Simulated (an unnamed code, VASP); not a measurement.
# SnO2 in two plane-wave programs

One calculation is typed for both programs; each brings its own data sets. How far apart do they land? Of the first pair: The structure shown is the end of the unnamed-code relaxation below.

Method: plane waves, with VASP 6.6.1 beside it; PBE, in the unnamed code.

### 1. The starting structure

The cell holds 3 atoms: 1 Sn and 2 O. Cell: a = 3.102 Å, b = 3.102 Å, c = 28.700 Å, α = 90.0°, β = 90.0°, γ = 120.0°. Vacuum lies along c.

### 2. The unnamed code: relaxation, PBE

The unnamed code runs on its default PAW (the set named soft_2) files.

This run makes the geometry at which the two programs are then compared.

The input, input.yaml:

```yaml
crystal:
  lattice:
    - [3.1021640206, 0.0, 0.0]
    - [-1.5510820103, 2.6865528486, 0.0]
    - [0.0, 0.0, 28.7]
  atoms:
    - { symbol: Sn, position: [0.3333333333, 0.6666666667, 0.3484320557] }
    - { symbol: O, position: [0.6666666667, 0.3333333333, 0.3913037842] }
    - { symbol: O, position: [0.6666666667, 0.3333333333, 0.3055603273] }
  periodic: [true, true, false]
kpoints:
  mp_grid: { grid: [12, 12, 1] }
hamiltonian:
  xc: pbe
scf:
  occupations: { method: gaussian, width: 0.02 }
output:
  forces: true
  stress: true
  eigenvalues: true
  write_density: true
  write_potential: true
  elf: true
  volumetric_format: npy
relax:
  adjacent_minimum: "off"
  f_tol: 0.005
  max_steps: 80
  cell: { stress_2d_tol: 0.02 }
```

Run with:

```bash
$ dft run input.yaml --threads 4 --pin off --max-ram 14336MiB --backend cpu --events-out ev --progress --plain --runs-dir out
```

Numbers of over 12 decimals in the logs are rounded to 6 here.

What it wrote:

```text
Engine: dft, aarch64-unknown-linux-gnu
Pseudopotentials: kind: paw
Pseudopotential: Sn, paw, valence charge 14, recommended cutoff 420 eV (normal), Sn.paw
Pseudopotential: O, paw, valence charge 6, recommended cutoff 420 eV (normal), O.paw
Functional definition: PBE
  parameter kappa = 0.804
  parameter beta = 0.066725
  exchange = pbe_x(kappa = kappa, mu = beta*pi^2/3)
  correlation = pbe_c(beta = beta)
Crystal: 3 atoms, lattice volume = 239.189 Å³
Basis set: ecut = 420 eV, 4631 PW (Γ), exchange–correlation on 48×48×384 points (8 copies of the dense FFT grid, shifted against one another)
Bands: 17, of which v1, the nominal top of the filled ones, is band 13 counted from 1 (12 counted from 0)
Symmetry: 12 space group operations
Space group: P-6m2 (ITA 187), of the structure as read, at distance tolerance 6.2e-5 Å
k-points: 19 of 144 (time reversal used)
Non-local potential: Sn, projectors of the file, l = 0: 2, l = 1: 2, l = 2: 2, l = 3: 2
Non-local potential: O, projectors of the file, l = 0: 2, l = 1: 2, l = 2: 1
PAW form: soft (Blöchl's): semilocal exchange-correlation on the pseudo side does not see the compensation charge
PAW one-centre angular grid: Sn, 590 points (default); XC on 64 Gauss nodes
PAW one-centre angular grid: O, 110 points (default); XC on 64 Gauss nodes
Initial density: superposition of atomic densities (neutral atoms: chi_scale 0, normalization atom), corrected by the library's trained network
Initial wavefunctions: pseudopotential atomic-orbital guess
Functional: x = pbe(κ = 0.804, μ = 0.219515), c = pbe(β = 0.066725)
SCF iter   1: F=—  HF=-7157.063410 eV  |F-HF|=—  |Δ(HF+E_count)|=         —  Δρ=2.48e-3  dr2=1.12e-2  ethr=1.77e-3  ⟨swp⟩=13.1  Hψ=3064  notcnv=0
preconditioner: auto → none  [insulator: Δε(μ)=0.634 eV  Ē_g=18.640 eV  σ=0.020 eV  W_gap=1.00  n_scr=16 (ndim 8)  ℏωp=12.2 eV  f_vac=0.812  D(μ)=0.00/eV (n_scr^D=0)  ε∞_Penn≈1.4]
SCF iter   2: F=—  HF=-7157.061320 eV  |F-HF|=—  |Δ(HF+E_count)|=   2.09e-3  Δρ=1.58e-3  dr2=3.76e-3  ethr=4.31e-5  ⟨swp⟩=4.6  Hψ=1085  notcnv=0
SCF iter   3: F=—  HF=-7157.060506 eV  |F-HF|=—  |Δ(HF+E_count)|=   8.14e-4  Δρ=6.50e-4  dr2=6.24e-4  ethr=1.45e-5  ⟨swp⟩=3.4  Hψ=685  notcnv=0
SCF iter   4: F=—  HF=-7157.060452 eV  |F-HF|=—  |Δ(HF+E_count)|=   5.38e-5  Δρ=2.14e-4  dr2=6.76e-5  ethr=2.40e-6  ⟨swp⟩=3.0  Hψ=661  notcnv=0
SCF iter   5: F=—  HF=-7157.060489 eV  |F-HF|=—  |Δ(HF+E_count)|=   3.75e-5  Δρ=4.91e-5  dr2=3.55e-6  ethr=2.60e-7  ⟨swp⟩=3.6  Hψ=740  notcnv=0
SCF iter   6: F=—  HF=-7157.060496 eV  |F-HF|=—  |Δ(HF+E_count)|=   6.39e-6  Δρ=8.78e-6  dr2=1.39e-7  ethr=1.37e-8  ⟨swp⟩=3.4  Hψ=837  notcnv=0
iter 7 did not close the SCF: its close was put off until two iterations running show no level that it waits for move by more than its bar (scf_convergence_deferred on its scf_iter line)
SCF iter   7: F=-7157.060497 eV  HF=-7157.060497 eV  |F-HF|=1.26e-8  |Δ(HF+E_count)|=   9.83e-7  Δρ=2.74e-6  dr2=1.60e-8  ethr=3.85e-10  ⟨swp⟩=21.9  Hψ=3837  notcnv=0
iter 8 did not close the SCF: its close was put off until two iterations running show no level that it waits for move by more than its bar (scf_convergence_deferred on its scf_iter line)
SCF iter   8: F=-7157.060497 eV  HF=-7157.060497 eV  |F-HF|=2.37e-10  |Δ(HF+E_count)|=   2.29e-8  Δρ=3.56e-7  dr2=1.74e-10  ethr=6.14e-11  ⟨swp⟩=12.1  Hψ=2900  notcnv=0
SCF iter   9: F=-7157.060497 eV  HF=-7157.060497 eV  |F-HF|=5.55e-11  |Δ(HF+E_count)|=  3.81e-10  Δρ=5.15e-8  dr2=5.09e-12  ethr=1.00e-12  ⟨swp⟩=8.9  Hψ=2502  notcnv=0
SCF 1 converged in 9 iterations: F = -7157.060497 eV  dr2 = 5.09e-12
  greatest PAW one-centre occupation: 0.994 electrons in one spin orbital (limit 2), on the Sn atom at site 0 (counted from 0), in its partial waves of l = 2
relax step   1: F+E_penalty+E_count = -7157.06049686 eV  Δ(F+E_penalty+E_count) = +0.000e0 eV  max|allowed force component| = 1.235e-3 eV/Å  Δτ_max = 0.0000 Å  P = -0.015 N/m  Ω = 239.189 Å³  fix = [c, alpha, beta]  reactions: c +0.000 N/m  (9 SCF iters, dr2 threshold 1.00e-7 eV, accepted)
Initial density: handed on by an earlier stage of this run
Initial wavefunctions: pseudopotential atomic-orbital guess (no wavefunctions were taken with the density)
iter 1 solved again at ethr=9.11e-8 eV; its pass at ethr=3.10e-3 eV (dr2=2.37e-5 eV) is discarded
SCF iter   1: F=—  HF=-7157.060459 eV  |F-HF|=—  |Δ(HF+E_count)|=         —  Δρ=8.32e-7  dr2=5.94e-10  ethr=9.11e-8  ⟨swp⟩=7.1  Hψ=4832  notcnv=0
eigensolver tolerance schedule: the retry pair's looser diagonalisation over-reported the residual by 39870.22 of it (diagonalisation noise at an unbounded share of the residual, at the tolerance the schedule requests for it); recorded, not acted on — ethr = c·dr2/N_el stays at c = 1.0e-1
preconditioner: auto → none  [insulator: Δε(μ)=0.650 eV  Ē_g=18.663 eV  σ=0.020 eV  W_gap=1.00  n_scr=16 (ndim 8)  ℏωp=12.2 eV  f_vac=0.810  D(μ)=0.00/eV (n_scr^D=0)  ε∞_Penn≈1.4]
SCF iter   2: F=—  HF=-7157.060497 eV  |F-HF|=—  |Δ(HF+E_count)|=   3.77e-5  Δρ=6.03e-7  dr2=5.06e-10  ethr=2.29e-12  ⟨swp⟩=7.1  Hψ=1495  notcnv=0
SCF iter   3: F=—  HF=-7157.060497 eV  |F-HF|=—  |Δ(HF+E_count)|=  5.28e-11  Δρ=3.15e-7  dr2=1.11e-10  ethr=1.95e-12  ⟨swp⟩=2.5  Hψ=454  notcnv=0
SCF iter   4: F=—  HF=-7157.060497 eV  |F-HF|=—  |Δ(HF+E_count)|=  1.18e-11  Δρ=2.28e-7  dr2=5.33e-11  ethr=1.00e-12  ⟨swp⟩=1.6  Hψ=350  notcnv=0
SCF iter   5: F=—  HF=-7157.060497 eV  |F-HF|=—  |Δ(HF+E_count)|=  3.27e-11  Δρ=1.02e-7  dr2=7.32e-12  ethr=1.00e-12  ⟨swp⟩=2.0  Hψ=421  notcnv=0
SCF iter   6: F=—  HF=-7157.060497 eV  |F-HF|=—  |Δ(HF+E_count)|=  2.55e-11  Δρ=8.54e-8  dr2=7.51e-12  ethr=1.00e-12  ⟨swp⟩=12.5  Hψ=2298  notcnv=0
SCF iter   7: F=-7157.060497 eV  HF=-7157.060497 eV  |F-HF|=1.82e-11  |Δ(HF+E_count)|=  1.27e-11  Δρ=4.62e-8  dr2=1.86e-12  ethr=1.00e-12  ⟨swp⟩=6.2  Hψ=1592  notcnv=0
SCF 2 converged in 7 iterations: F = -7157.060497 eV  dr2 = 1.86e-12
relax step   2: F+E_penalty+E_count = -7157.06049686 eV  Δ(F+E_penalty+E_count) = -6.003e-11 eV  max|allowed force component| = 1.236e-3 eV/Å  Δτ_max = 0.0000 Å  P = -0.015 N/m  Ω = 239.189 Å³  fix = [c, alpha, beta]  reactions: c +0.000 N/m  stress off target by 1.55e-2 N/m on what of the cell is left free  SCF on the basis re-selected at this cell (its energy is not comparable with the rows above)  (7 SCF iters)
basis re-selected at this cell: Δ(F+E_penalty+E_count) = -6.003e-11 eV, ΔP = +0.000 N/m vs the last step (what re-selecting the basis moved, of the pressure what is left beyond the Pulay correction that the steps carried, after the strain that the cell walked since its last selection, with what the two solves' SCF thresholds leave and, on support functions, any second-order correction that the steps lacked; it is no  [...]
WARN: The output density's exchange-correlation potential varies sharply where the density is thin. Do not read a vacuum level from v_tot or v_xc, or from such a field of the output density. On a cell that repeats whose density bears no net charge and no dipole along the vacuum's axis use v_es (v_loc + v_h of the components); under efield.dipole_correction with no amplitude use v_es + v_field, which holds any externa [...]
SCF converged after 7 iterations
Free energy (F): -7157.060497 eV
Harris-Foulkes:  -7157.060497 eV  (|F-HF|=1.82e-11)
Internal energy: -7157.060497 eV  (E = F + TS)
E sigma→0 (E₀):  -7157.060497 eV
Fermi energy:    -8.124920 eV
--- Per-component energies (eV) ---
  E_band       = -525.959158
  E_kinetic    = 535.423299
  E_local      = -45908.908383  (includes V_loc(G=0)·N_el)
  E_nonlocal   = 66.035242
  E_hartree    = 22750.735599
  E_xc         = -527.012519
  E_vxc        = -281.021228  (∫ρ·V_xc dr)
  E_paw        = -4460.097885  (= ΣΔE_a)
  E_vpaw       = -438.963857  (= ΣTr[D̂ρ^β])
  E_aug_tail   = 0.004664  (compensation charges beyond the density's cutoff)
  E_ewald      = 20386.759485
  E_smearing   = -0.000000  (= −TS)
  E_closure    = -0.000000  (closes the sum)
  Σ components = -7157.060497   (vs F -7157.060497, Δ=0.00e0)
--- Forces (eV/Å), atoms counted from 1 ---
  atom   1  Sn     0.00000000    -0.00000000     0.00000000
  atom   2  O      0.00000000     0.00000000    -0.00123634
  atom   3  O      0.00000000     0.00000000     0.00123634
  max |Σ_I F_I| component: 1.48e-16 eV/Å
--- 2D stress c σ (N/m, compression-positive) ---
       -0.015483       0.000000       0.000000
        0.000000      -0.015483       0.000000
        0.000000       0.000000       0.000000
  P = ½ c Tr σ = -0.0155 N/m
--- Band table (eV; the first three rows and the last of 19) ---
  k-point 0: bands = [... 9 lower, -9.8226, -9.2631, -9.2631, -9.1246, -7.8000, -2.7639, -0.3455, -0.1090]
  k-point 1: bands = [... 9 lower, -9.9159, -9.5295, -9.2752, -9.0814, -7.3837, -2.4290, -0.2229, 0.0344]
  k-point 2: bands = [... 9 lower, -10.1647, -10.1555, -9.3078, -8.9731, -6.6198, -1.6046, -0.1681, 0.2770]
  k-point 18: bands = [... 9 lower, -11.6897, -11.4613, -10.3732, -8.4502, -3.8020, -3.6231, 1.2340, 1.9009]
--- Relaxed structure (1 steps of the walk, 1 accepted, 1 SCFs on fresh bases) ---
  F+E_penalty+E_count = -7157.06049686 eV   max|allowed force component| = 1.236e-3 eV/Å   (the final SCF, on the basis selected at the relaxed cell)
  cell:  # Å, volume = 239.1895 Å³
    - [3.102164, 0.0, 0.0]
    - [-1.551082, 2.686553, 0.0]
    - [0.0, 0.0, 28.7]
  atoms:
    - { symbol: Sn, position: [0.333333, 0.666667, 0.348432] }
    - { symbol: O, position: [0.666667, 0.333333, 0.391304] }
    - { symbol: O, position: [0.666667, 0.333333, 0.305560] }
```

Elapsed: 7 s, on 4 threads of Arm Neoverse V1, shared host; peak memory 0.51 GiB.

### 3. VASP: single point, PBE, relaxed cell, pair 1

The same cell, functional, mesh and smearing now go to VASP, with its own data sets.

Lines of VASP's logs that name or quote its potential files are left out.

The input, INCAR:

```
SYSTEM = SnO2
PREC = Accurate
ENCUT = 520
EDIFF = 1E-06
NELM = 120
ISMEAR = 0
SIGMA = 0.02
LREAL = .FALSE.
ALGO = Normal
GGA = PE
NBANDS = 19
LORBIT = 11
LWAVE = .FALSE.
LCHARG = .FALSE.
ISIF = 2
LDIPOL = .TRUE.
IDIPOL = 3
DIPOL = 0.5 0.5 0.348
LVHAR = .TRUE.
LASPH = .TRUE.
GGA_COMPAT = .FALSE.
EFERMI = MIDGAP
NELMDL = -8
KPAR = 2
```

The input, POSCAR:

```
SnO2
1.0
    3.1021640206      0.0000000000      0.0000000000
   -1.5510820103      2.6865528486      0.0000000000
    0.0000000000      0.0000000000     28.7000000000
Sn O
1 2
Direct
    0.3333333333      0.6666666667      0.3484320557
    0.6666666667      0.3333333333      0.3913037842
    0.6666666667      0.3333333333      0.3055603273
```

The input, KPOINTS:

```
Automatic mesh
0
Gamma
12 12 1
0 0 0
```

PAW data sets: Sn_d and O (PBE family, release 64).

Run with:

```bash
$ mpirun -np 2 vasp_std
```

What it wrote:

```text
[banner, memory and clock lines left out]
running    2 mpi-ranks, on    1 nodes
 distrk:  each k-point on    1 cores,    2 groups
 distr:  one band on    1 cores,    1 groups

 POSCAR found type information on POSCAR SnO
 POSCAR found :  2 types and       3 ions
 LDA part: xc-table for (Slater+PW92), standard interpolation
 POSCAR, INCAR and KPOINTS ok, starting setup
 FFT: planning ... GRIDC
 FFT: planning ... GRID_SOFT
 FFT: planning ... GRID
 WAVECAR not read
 entering main loop
       N       E                     dE             d eps       ncg     rms          rms(c)
DAV:   1     0.243842518735E+03    0.24384E+03   -0.11753E+04   802   0.114E+03
DAV:   2     0.156994894512E+02   -0.22814E+03   -0.22145E+03   997   0.277E+02
DAV:   3    -0.186988466205E+02   -0.34398E+02   -0.34026E+02   900   0.130E+02
DAV:   4    -0.196919747964E+02   -0.99313E+00   -0.99262E+00   991   0.270E+01
DAV:   5    -0.197086656112E+02   -0.16691E-01   -0.16689E-01   976   0.353E+00
DAV:   6    -0.197093666334E+02   -0.70102E-03   -0.70102E-03  1036   0.693E-01
DAV:   7    -0.197093908847E+02   -0.24251E-04   -0.24251E-04  1018   0.984E-02
DAV:   8    -0.197093910501E+02   -0.16532E-06   -0.16525E-06   892   0.933E-03    0.102E+01
DAV:   9    -0.167787884308E+02    0.29306E+01   -0.15044E+01  1129   0.663E+01    0.434E+00
DAV:  10    -0.167623880799E+02    0.16400E-01   -0.10486E+00   781   0.790E+00    0.219E+00
DAV:  11    -0.167320686493E+02    0.30319E-01   -0.14318E-01   984   0.304E+00    0.718E-01
DAV:  12    -0.167270348522E+02    0.50338E-02   -0.18010E-02  1127   0.183E+00    0.147E-01
DAV:  13    -0.167279196651E+02   -0.88481E-03   -0.26027E-03   925   0.494E-01    0.506E-02
DAV:  14    -0.167280571523E+02   -0.13749E-03   -0.50950E-04  1190   0.277E-01    0.230E-02
DAV:  15    -0.167281781979E+02   -0.12105E-03   -0.72087E-05   972   0.718E-02    0.105E-02
DAV:  16    -0.167282630520E+02   -0.84854E-04   -0.15244E-05   984   0.287E-02    0.436E-03
DAV:  17    -0.167283958809E+02   -0.13283E-03   -0.35810E-05   986   0.421E-02    0.613E-03
DAV:  18    -0.167284158174E+02   -0.19936E-04   -0.24429E-06   817   0.187E-02    0.218E-03
DAV:  19    -0.167284326376E+02   -0.16820E-04   -0.18565E-06   770   0.119E-02    0.904E-04
DAV:  20    -0.167284370027E+02   -0.43651E-05   -0.31696E-07   752   0.564E-03    0.538E-04
DAV:  21    -0.167284383318E+02   -0.13291E-05   -0.74305E-08   753   0.183E-03    0.231E-04
DAV:  22    -0.167284387307E+02   -0.39892E-06   -0.26898E-08   713   0.128E-03
   1 F= -.16728439E+02 E0= -.16728439E+02  d E =-.683947-107
```

From OUTCAR (step 3):

```text
ion  position               nearest neighbor table
   1  0.333  0.667  0.348-   3 2.17   3 2.17   3 2.17   2 2.17   2 2.17   2 2.17
   2  0.667  0.333  0.391-   1 2.17   1 2.17   1 2.17
   3  0.667  0.333  0.306-   1 2.17   1 2.17   1 2.17

  LATTYP: Found a hexagonal cell.
 ALAT       =     3.1021640206
 C/A-ratio  =     9.2516062366

 Subroutine GETGRP returns: Found 12 space group operations
 (whereof  6 operations were pure point group operations)

The static configuration has the point symmetry C_3v.
 The point group associated with its full space group is D_3h.

 Found     19 irreducible k-points:

   k-points           NKPTS =     19   k-points in BZ     NKDIM =     19   number of bands    NBANDS=     19

   dimension x,y,z NGX =    24 NGY =   24 NGZ =  216
   dimension x,y,z NGXF=    48 NGYF=   48 NGZF=  432

   ENCUT  =  520.0 eV  38.22 Ry    6.18 a.u.   5.77  5.77 53.36*2*pi/ulx,y,z

   NELECT =      26.0000    total number of electrons

 k-points in reciprocal lattice and weights: Automatic mesh
   0.00000000  0.00000000  0.00000000       0.007
   0.08333333  0.00000000  0.00000000       0.042
   0.16666667  0.00000000  0.00000000       0.042
   0.25000000  0.00000000  0.00000000       0.042
   0.33333333  0.00000000  0.00000000       0.042
   0.41666667  0.00000000  0.00000000       0.042
   0.50000000  0.00000000  0.00000000       0.021
   0.08333333  0.08333333  0.00000000       0.042
   0.16666667  0.08333333  0.00000000       0.083
[...]
0.33333333  0.25000000  0.00000000       0.083
   0.33333333  0.33333333  0.00000000       0.014

 dipolmoment           0.000000      0.000000     -0.000003 electrons x Angstroem

 average (electrostatic) potential at core
       1-112.3980       2 -80.2971       3 -80.2971

 E-fermi :  -5.9346

 k-point     1 :       0.0000    0.0000    0.0000
  band No.  band energies     occupation
    ...
      9      -7.6270      2.00000
     10      -7.6270      2.00000
     11      -7.0687      2.00000
     12      -7.0687      2.00000
     13      -6.9174      2.00000
     14      -5.6258      0.00000
     15      -0.5710      0.00000
     16       1.8683      0.00000
     17       2.1093      0.00000
     18       2.2324      0.00000
    ...

 k-point     2 :       0.0833    0.0000    0.0000
  band No.  band energies     occupation
    ...
      9      -8.0287      2.00000
     10      -7.7205      2.00000
     11      -7.3348      2.00000
     12      -7.0807      2.00000
     13      -6.8750      2.00000
     14      -5.2072      0.00000
     15      -0.2355      0.00000
     16       1.9915      0.00000
     17       2.2525      0.00000
     18       2.3740      0.00000
    ...

 k-point     3 :       0.1667    0.0000    0.0000
  band No.  band energies     occupation
    ...
      9      -8.7286      2.00000
     10      -7.9695      2.00000
     11      -7.9613      2.00000
     12      -7.1131      2.00000
     13      -6.7667      2.00000
     14      -4.4411      0.00000
     15       0.5903      0.00000
     16       2.0245      0.00000
     17       2.4823      0.00000
     18       2.6789      0.00000
    ...

  Total        0.1526183      0.1526183      0.1050178      0.0000000      0.0000000      0.0000000
  in kB        1.0222926      1.0222926      0.7034469      0.0000000      0.0000000      0.0000000
  external PRESSURE =       0.9160107 kB  Pullay stress =       0.0000000 kB

  energy-cutoff  :      520.00
  volume of cell :      239.19
      direct lattice vectors                 reciprocal lattice vectors
     3.102164021  0.000000000  0.000000000     0.322355618  0.186112103  0.000000000
    -1.551082010  2.686552849  0.000000000     0.000000000  0.372224206  0.000000000
     0.000000000  0.000000000 28.700000000     0.000000000  0.000000000  0.034843206

 POSITION                                       TOTAL-FORCE (eV/Angst)
 -----------------------------------------------------------------------------------
     -0.00000      1.79104     10.00000         0.000000      0.000000     -0.000000
      1.55108      0.89552     11.23042        -0.000000     -0.000000      0.066797
      1.55108      0.89552      8.76958        -0.000000     -0.000000     -0.066797
 -----------------------------------------------------------------------------------
    total drift:                               -0.000000      0.000000     -0.000027

  FREE ENERGIE OF THE ION-ELECTRON SYSTEM (eV)
  ---------------------------------------------------
  free  energy   TOTEN  =       -16.7284387307 eV

  energy  without entropy=      -16.7284387307  energy(sigma->0) =      -16.72843873

 vacuum level on the upper side and lower side of the slab         2.213         2.213

 total charge
# of ion       s       p       d       tot
------------------------------------------
    1        0.957   1.024  10.245  12.226
    2        1.593   3.341   0.000   4.933
    3        1.593   3.341   0.000   4.933
--------------------------------------------------
tot          4.142   7.706  10.245  22.093

[... 3 further parts left out ...]
```

The run ends at a pressure of 0.09 GPa, with forces up to 0.067 eV/Å.

### 4. Side by side

Known differences besides the potentials themselves: the unnamed code cuts the interaction across the vacuum, VASP repeats the sheet with a dipole correction (LDIPOL); the cutoff is 420 eV in the unnamed code and 520 eV in VASP. Total energies have different zeros and are not compared.

Compared:

```csv
quantity,unnamed code,VASP,difference
gap on the k mesh (eV),0.650,0.618,+0.032
```

Forces (eV/Å; atoms numbered as in POSCAR):

```csv
atom,"unnamed code x, y, z","VASP x, y, z"
Sn1,"0.000, 0.000, 0.000","0.000, 0.000, 0.000"
O2,"0.000, 0.000, -0.001","0.000, 0.000, 0.067"
O3,"0.000, 0.000, 0.001","0.000, 0.000, -0.067"
```

The forces differ by 32 meV/Å r.m.s., where the r.m.s. force is 0.001 eV/Å in the unnamed code and 0.031 eV/Å in VASP: the atoms lie near their places of rest in the unnamed code, so a percentage would say little (all taken over all components). A gap on the mesh is an upper bound, since the band edges may lie between its points. Where the cell holds vacuum, a pressure given here is an average over it and none of the material.

(Continued in part 2 of 2.)

[Lines on the potential files, build, host, timing and source positions are cut from VASP's logs without a mark.]

[Logs are printed without paths, hosts, clocks, repeated set-up lines and the standing remarks that a program may print on its own settings, such as how far it seeks lower states.]

[Hosts, paths, dates, database ids (printed as entryN), source tags and the programs' standing remarks are cut or masked in the printed files.]

[VASP runs that did not converge can be left out without a line of their own.]
